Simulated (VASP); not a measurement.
Here is a VASP 6.6.1 calculation.

INCAR

```
ALGO = Normal
EDIFF = 1E-6
ENCUT = 520
GGA = CA
ISIF = 2
ISMEAR = 0
LASPH = True
LCHARG = False
LREAL = Auto
LWAVE = False
NBANDS = 48
NELM = 60
PREC = Accurate
SIGMA = 0.02
```

File KPOINTS:

```
k-points
0
Gamma
  2 2 2
```

The input POSCAR:

```
Si
1.0
    0.0000000000      5.4300000000      5.4300000000
    5.4300000000      0.0000000000      5.4300000000
    5.4300000000      5.4300000000      0.0000000000
Si
17
Direct
    0.0006792818      0.0008452118     -0.0002741252
    0.1251339779      0.1251481584      0.1246560773
    0.0005270718      0.0006007366      0.4984681400
    0.1220362799      0.1222104972      0.6276473297
    0.0010018416      0.4987594843     -0.0003532228
    0.1221777164      0.6283616943      0.1212130755
   -0.0052529466      0.5020078269      0.5013129834
    0.1223290055      0.6281234807      0.6275251381
    0.4987734807      0.0010729282     -0.0003445672
    0.6282374770      0.1223881215      0.1212275322
    0.5018145488     -0.0048589319      0.5012639042
    0.6281100368      0.1224131676      0.6275468692
    0.5023204420      0.5024950276     -0.0067331492
    0.6285955801      0.6286180479      0.1210775322
    0.5022551565      0.5023000921      0.5012684162
    0.6254007366      0.6257871087      0.6239758748
    0.3755043278      0.3758488950      0.3736616022
```

Potentials or basis: VASP PAW LDA potentials, release 64 (Si).

Command:

```console
$ cat potpaw_LDA.64/Si/POTCAR > POTCAR
$ mpirun -np 1 vasp_std > vasp.out
```

Problem. Predict the band gap on the k mesh.

Solution. Zero (band 34 reaches 6.81 eV, above the bottom of band 35 at 6.57 eV).

Problem. Estimate the largest force.

Solution. 0.021 eV/Å.

Problem. Predict the pressure.

Solution. 1.8 GPa.

Forces on the atoms (eV/Å):
```
Si   0.009  0.013 -0.013
Si   0.001  0.002 -0.003
Si  -0.011 -0.008  0.001
Si  -0.006 -0.007  0.012
Si   0.012  0.004 -0.010
Si   0.003  0.006  0.007
Si   0.006 -0.012 -0.002
Si  -0.004 -0.011  0.012
Si   0.005  0.012 -0.013
Si   0.005  0.000  0.006
Si  -0.015  0.008 -0.006
Si  -0.008 -0.006  0.011
Si  -0.003 -0.004  0.007
Si   0.000 -0.003 -0.011
Si   0.000 -0.001  0.010
Si  -0.001  0.001 -0.004
Si   0.007  0.005 -0.002
```

Caveat: the k points lie up to 0.50 Å⁻¹ apart.

Time and hardware: the LDA single point behind this (17 atoms in its input) took 3.3 min (wall time) on one MPI rank of Intel Xeon Platinum 8375C (Ice Lake). The host was shared with other jobs.
